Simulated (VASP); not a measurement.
VASP input:

### INCAR
```
SYSTEM = LiCl
PREC = Accurate
ENCUT = 520
EDIFF = 1E-6
NELM = 40
ALGO = Normal
LREAL = .FALSE.
LASPH = .TRUE.
ISMEAR = 0
SIGMA = 0.05
GGA = PE
LWAVE = .FALSE.
LCHARG = .FALSE.
ISIF = 2
```

POSCAR:
```
LiCl
1
    0.0000000000     2.5700000000     2.5700000000
    2.5700000000     0.0000000000     2.5700000000
    2.5700000000     2.5700000000     0.0000000000
Li Cl
1 2
Direct
  0.0000000000   0.0000000000   0.0000000000
  0.5000000000   0.5000000000   0.5000000000
  0.5000000000   0.5000000000   0.5000000000
```

File KPOINTS:
```
Automatic mesh
0
Gamma
7 7 7
0 0 0
```

POTCAR, in this order: Li_sv Cl (PBE.64 set). Program: vasp_std.

The run wrote:

File standard output:
```
 POSCAR found type information on POSCAR LiCl
 POSCAR found :  2 types and       3 ions
 Reading from existing POTCAR
 Reading from existing POTCAR
 LDA part: xc-table for (Slater+PW92), standard interpolation

 -----------------------------------------------------------------------------
|                                                                             |
|           W    W    AA    RRRRR   N    N  II  N    N   GGGG   !!!           |
|           W    W   A  A   R    R  NN   N  II  NN   N  G    G  !!!           |
|           W    W  A    A  R    R  N N  N  II  N N  N  G       !!!           |
|           W WW W  AAAAAA  RRRRR   N  N N  II  N  N N  G  GGG   !            |
|           WW  WW  A    A  R   R   N   NN  II  N   NN  G    G                |
|           W    W  A    A  R    R  N    N  II  N    N   GGGG   !!!           |
|                                                                             |
|     The distance between some ions is very small. Please check the          |
|     nearest-neighbor list in the OUTCAR file.                               |
|     I HOPE YOU KNOW WHAT YOU ARE DOING!                                     |
|                                                                             |
 -----------------------------------------------------------------------------

 POSCAR, INCAR and KPOINTS ok, starting setup
 WAVECAR not read
 entering main loop
       N       E                     dE             d eps       ncg     rms          rms(c)
DAV:   1    -0.247606805713E+03   -0.24761E+03   -0.87592E+03   480   0.134E+03
DAV:   2    -0.475787420355E+03   -0.22818E+03   -0.21256E+03   812   0.358E+02
DAV:   3    -0.502430935011E+03   -0.26644E+02   -0.26468E+02   492   0.139E+02
DAV:   4    -0.503011109518E+03   -0.58017E+00   -0.50488E+00   708   0.232E+01
DAV:   5    -0.503025839558E+03   -0.14730E-01   -0.14695E-01   636   0.351E+00    0.564E+02
DAV:   6    -0.452508069255E+03    0.50518E+02   -0.11365E+02   488   0.879E+01    0.101E+02
DAV:   7    -0.451235173733E+03    0.12729E+01   -0.15927E+01   728   0.259E+01    0.253E+02
DAV:   8    -0.451700404149E+03   -0.46523E+00   -0.95678E-01   788   0.774E+00    0.372E+02
DAV:   9    -0.451157602100E+03    0.54280E+00   -0.21779E+00   512   0.121E+01    0.666E+00
DAV:  10    -0.451159564673E+03   -0.19626E-02   -0.55727E-02   604   0.219E+00    0.271E+00
DAV:  11    -0.451160040001E+03   -0.47533E-03   -0.84882E-03   656   0.775E-01    0.220E+00
DAV:  12    -0.451159873677E+03    0.16632E-03   -0.62899E-04   624   0.234E-01    0.242E-01
DAV:  13    -0.451159877192E+03   -0.35155E-05   -0.68011E-05   736   0.635E-02    0.107E-01
DAV:  14    -0.451159878694E+03   -0.15021E-05   -0.55344E-06   604   0.194E-02    0.696E-02
DAV:  15    -0.451159878920E+03   -0.22617E-06   -0.24860E-07   440   0.558E-03
   1 F= -.45115988E+03 E0= -.45115348E+03  d E =-.127930E-01
```

OUTCAR:
```
------------------------ aborting loop because EDIFF is reached ----------------------------------------
  FORCE on cell =-STRESS in cart. coord.  units (eV):
  Direction    XX          YY          ZZ          XY          YZ          ZX
  --------------------------------------------------------------------------------------
  Total       -3.9266576     -3.9266576     -3.9266576      0.0000000      0.0000000      0.0000000
  in kB     -185.3123022   -185.3123022   -185.3123022      0.0000000      0.0000000      0.0000000
  external PRESSURE =    -185.3123022 kB  Pullay stress =       0.0000000 kB
  volume of cell :       33.95
      direct lattice vectors                 reciprocal lattice vectors
     0.000000000  2.570000000  2.570000000    -0.194552529  0.194552529  0.194552529
     2.570000000  0.000000000  2.570000000     0.194552529 -0.194552529  0.194552529
     2.570000000  2.570000000  0.000000000     0.194552529  0.194552529 -0.194552529
  FREE ENERGIE OF THE ION-ELECTRON SYSTEM (eV)
  ---------------------------------------------------
  free  energy   TOTEN  =      -451.1598789203 eV

  energy  without entropy=     -451.1470859233  energy(sigma->0) =     -451.15348242
```
(Selected blocks of OUTCAR.)

Question: Read input and log: which fault does this run have?
A) one atom is typed twice, on or next to the same site
B) POTCAR lists the elements in another order than POSCAR
C) the lattice vectors carry noise near SYMPREC
D) NELM is too small, so the electronic loop ends before EDIFF is met

Answer: A, one atom is typed twice, on or next to the same site. The run ends without an error.

To mend it, correct POSCAR.
### POSCAR
```
LiCl
1
    0.0000000000     2.5700000000     2.5700000000
    2.5700000000     0.0000000000     2.5700000000
    2.5700000000     2.5700000000     0.0000000000
Li Cl
1 1
Direct
  0.0000000000   0.0000000000   0.0000000000
  0.5000000000   0.5000000000   0.5000000000
```
The mended run (PBE GGA, plane waves, VASP's PBE PAW potentials (set 64)) converges, and its OSZICAR ends with
```
   1 F= -.73861183E+01 E0= -.73861183E+01  d E =-.319383E-21
```

In the faulty run, the extra Cl makes the electron count odd (17), and without spin polarisation this forces a metal. The mended cell has 10 electrons and a gap.
